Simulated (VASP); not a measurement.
Calculation: HSE06 screened hybrid, VASP's PBE PAW potentials (set 64) (plane waves; VASP).

VASP ran on this input.

**INCAR**
```
SYSTEM = Ga31As32C
PREC = Normal; ENCUT = 400; LREAL = Auto
LASPH = .TRUE.; ISYM = 0; NELECT = 260.0
EDIFF = 1E-5; NELM = 50; NELMIN = 4
ALGO = Normal; LMAXMIX = 4
ISMEAR = 0; SIGMA = 0.05
GGA = PE; LHFCALC = .TRUE.; AEXX = 0.25
HFSCREEN = 0.2; PRECFOCK = Fast
ISIF = 0
LWAVE = .FALSE.; LCHARG = .FALSE.
```

KPOINTS:
```
kpoints
0
gamma
  1 1 1
```

File POSCAR:
```
Ga31As32C
1
   11.5222104216     0.0000000000     0.0000000000
    0.0000000000    11.5222104216     0.0000000000
    0.0000000000     0.0000000000    11.5222104216
Ga As C
31 32 1
Direct
  0.5000445573   0.9996306166   0.9996463675
  0.7497237583   0.2500203372   0.0013266036
  0.7494695588   0.0011323301   0.2500423928
  0.0000180773   0.9999384884   0.0000039946
  0.2501501806   0.2499060769   0.9983851135
  0.5000029518   0.4998148339   0.9999107311
  0.7499276134   0.7495700754   0.9987860015
  0.2500166416   0.9982103857   0.2500084868
  0.4976968663   0.2560539365   0.2560090161
  0.7436325899   0.5017264837   0.2562320954
  0.5000370299   0.9998384717   0.4999504421
  0.7435326480   0.2563092880   0.5019262663
  0.7499997826   0.9983634710   0.7498381789
  0.9997871495   0.4998512751   0.9996010538
  0.2500302931   0.7494539984   0.0011238428
  0.9983977609   0.2499388824   0.2501373790
  0.2559646264   0.4978399325   0.2559122992
  0.5017352096   0.7435989157   0.2561717872
  0.9996900117   0.9998460166   0.4999207065
  0.2561631860   0.2559654456   0.4977609244
  0.7437453997   0.7436036678   0.4981185121
  0.2502151181   0.0011215377   0.7495990882
  0.5020530931   0.2560836990   0.7436840759
  0.7437087383   0.4980841244   0.7437070780
  0.0012280003   0.7495207313   0.2499588331
  0.0000272749   0.4998321924   0.4999847444
  0.2561287199   0.7436466407   0.5017113675
  0.0012962175   0.2499065569   0.7496255590
  0.2563666847   0.5017369242   0.7437037589
  0.4982010075   0.7435191232   0.7437129549
  0.9988852950   0.7495107805   0.7498895763
  0.6233894413   0.1288831524   0.1287764151
  0.8706803666   0.3764796437   0.1290573489
  0.8704632363   0.1289589889   0.3764740994
  0.1252487404   0.1251902783   0.1252521967
  0.3747416633   0.3747421547   0.1248642359
  0.6250437793   0.6249926342   0.1251321492
  0.8747270952   0.8747163304   0.1252766148
  0.3747200262   0.1247134239   0.3746991067
  0.6089415674   0.3905196947   0.3905600235
  0.8748958421   0.6249704204   0.3748976912
  0.6252908359   0.1248245352   0.6251789786
  0.8748879574   0.3748228338   0.6250754801
  0.8747372429   0.1251773351   0.8747154458
  0.1287813818   0.6234493716   0.1286916017
  0.3763714049   0.8705843072   0.1288301173
  0.1249773373   0.3746767673   0.3747807384
  0.3905916408   0.6089922844   0.3904972443
  0.6249911775   0.8746953852   0.3748939407
  0.1290787370   0.1288331527   0.6233797212
  0.3906717491   0.3904933716   0.6089086897
  0.6090477727   0.6088549981   0.6089564263
  0.8710837930   0.8705745677   0.6236091737
  0.3765232030   0.1288968490   0.8706040721
  0.6251468495   0.3748199539   0.8748616582
  0.8708444148   0.6235250258   0.8708191698
  0.1287877417   0.8706310930   0.3763625426
  0.1251455632   0.6250071601   0.6250242155
  0.3749469668   0.8747202758   0.6249418788
  0.1291221477   0.3763519356   0.8704840971
  0.3749603191   0.6249300156   0.8747272934
  0.6236876480   0.8704992060   0.8708262046
  0.1252803061   0.8747025765   0.8746976949
  0.4997560093   0.4997200380   0.4996955026
```

POTCAR, in this order: Ga As C (PBE.64 set). Program: vasp_gam. Read from the step before: WAVECAR.

Output of the run:

**OUTCAR**
```
 ion  position               nearest neighbor table
   1  0.500  1.000  1.000-  62 2.54  32 2.54  54 2.54  46 2.54
   2  0.750  0.250  0.001-  32 2.49  33 2.50  55 2.50  44 2.50
   3  0.749  0.001  0.250-  32 2.50  34 2.50  49 2.50  38 2.50
   4  0.000  1.000  0.000-  35 2.50  38 2.50  63 2.50  44 2.50
   5  0.250  0.250  0.998-  54 2.50  60 2.50  36 2.50  35 2.50
   6  0.500  0.500  1.000-  55 2.50  36 2.50  61 2.50  37 2.50
   7  0.750  0.750  0.999-  56 2.49  62 2.50  37 2.50  38 2.50
   8  0.250  0.998  0.250-  46 2.50  57 2.50  39 2.50  35 2.50
   9  0.498  0.256  0.256-  36 2.48  39 2.48  32 2.53  40 2.54
  10  0.744  0.502  0.256-  37 2.48  41 2.48  33 2.52  40 2.54
  11  0.500  1.000  0.500-  49 2.50  59 2.50  39 2.50  42 2.50
  12  0.744  0.256  0.502-  42 2.48  43 2.48  34 2.53  40 2.54
  13  0.750  0.998  0.750-  53 2.50  62 2.50  42 2.50  44 2.50
  14  1.000  0.500  1.000-  56 2.54  45 2.54  33 2.54  60 2.54
  15  0.250  0.749  0.001-  45 2.49  46 2.50  61 2.50  63 2.50
  16  0.998  0.250  0.250-  34 2.50  33 2.50  47 2.50  35 2.50
  17  0.256  0.498  0.256-  36 2.48  47 2.48  45 2.53  48 2.54
  18  0.502  0.744  0.256-  37 2.48  49 2.48  46 2.53  48 2.54
  19  1.000  1.000  0.500-  53 2.54  34 2.54  50 2.54  57 2.54
  20  0.256  0.256  0.498-  47 2.48  39 2.48  50 2.53  51 2.54
  21  0.744  0.744  0.498-  41 2.48  49 2.48  53 2.53  52 2.54
  22  0.250  0.001  0.750-  50 2.50  54 2.50  59 2.50  63 2.50
  23  0.502  0.256  0.744-  55 2.48  42 2.48  54 2.53  51 2.54
  24  0.744  0.498  0.744-  55 2.48  43 2.48  56 2.53  52 2.54
...
```

### OSZICAR
```
       N       E                     dE             d eps       ncg     rms          rms(c)
DAV:   1    -0.305753228614E+03   -0.30575E+03   -0.21600E+01   330   0.123E+01    0.132E+01
DAV:   2    -0.305870967431E+03   -0.11774E+00   -0.54835E-01   372   0.121E+00    0.883E+00
DAV:   3    -0.305818024074E+03    0.52943E-01   -0.35662E-02   378   0.340E-01    0.516E+00
DAV:   4    -0.305798454325E+03    0.19570E-01   -0.14215E-02   381   0.200E-01    0.293E+00
DAV:   5    -0.305792279043E+03    0.61753E-02   -0.44777E-03   381   0.110E-01    0.164E+00
DAV:   6    -0.305790209510E+03    0.20695E-02   -0.11178E-03   372   0.592E-02    0.914E-01
DAV:   7    -0.305789486303E+03    0.72321E-03   -0.29250E-04   360   0.341E-02    0.504E-01
DAV:   8    -0.305789260566E+03    0.22574E-03   -0.13602E-04   369   0.229E-02    0.272E-01
DAV:   9    -0.305789197839E+03    0.62726E-04   -0.35014E-05   306   0.124E-02    0.148E-01
DAV:  10    -0.305789183966E+03    0.13873E-04   -0.12331E-05   189   0.777E-03    0.807E-02
DAV:  11    -0.305789184155E+03   -0.18899E-06   -0.57266E-06   198   0.491E-03
   1 F= -.30578918E+03 E0= -.30578918E+03  d E =-.355424E-07
```

File OUTCAR:
```
------------------------ aborting loop because EDIFF is reached ----------------------------------------
  volume of cell :     1529.70
      direct lattice vectors                 reciprocal lattice vectors
    11.522210422  0.000000000  0.000000000     0.086788903  0.000000000  0.000000000
     0.000000000 11.522210422  0.000000000     0.000000000  0.086788903  0.000000000
     0.000000000  0.000000000 11.522210422     0.000000000  0.000000000  0.086788903
  FREE ENERGIE OF THE ION-ELECTRON SYSTEM (eV)
  ---------------------------------------------------
  free  energy   TOTEN  =      -305.7891841554 eV

  energy  without entropy=     -305.7891841199  energy(sigma->0) =     -305.78918414

  exchange ACFDT corr.  =         0.00000000  see jH, gK, PRB 81, 115126
```
(Selected blocks of OUTCAR.)

The cell is charged, with a uniform compensating background. The supercell is sampled at Γ alone, which is coarse: total energies, pressure and levels can be off, energies of defects by several tenths of an eV.

The cell is a supercell with a defect, built from GaAs (zinc blende): C_Ga, charge -3. Carbon on a gallium site is a donor, with one valence electron more than gallium. At this charge four electrons lie above the filled valence band, and at least some of them probably sit in conduction-band states of the host, so this needn't be a bound charge state of the defect. The cell's shape comes from a PBE relaxation. The run is not spin-polarised, so no state with unpaired spins was tried.
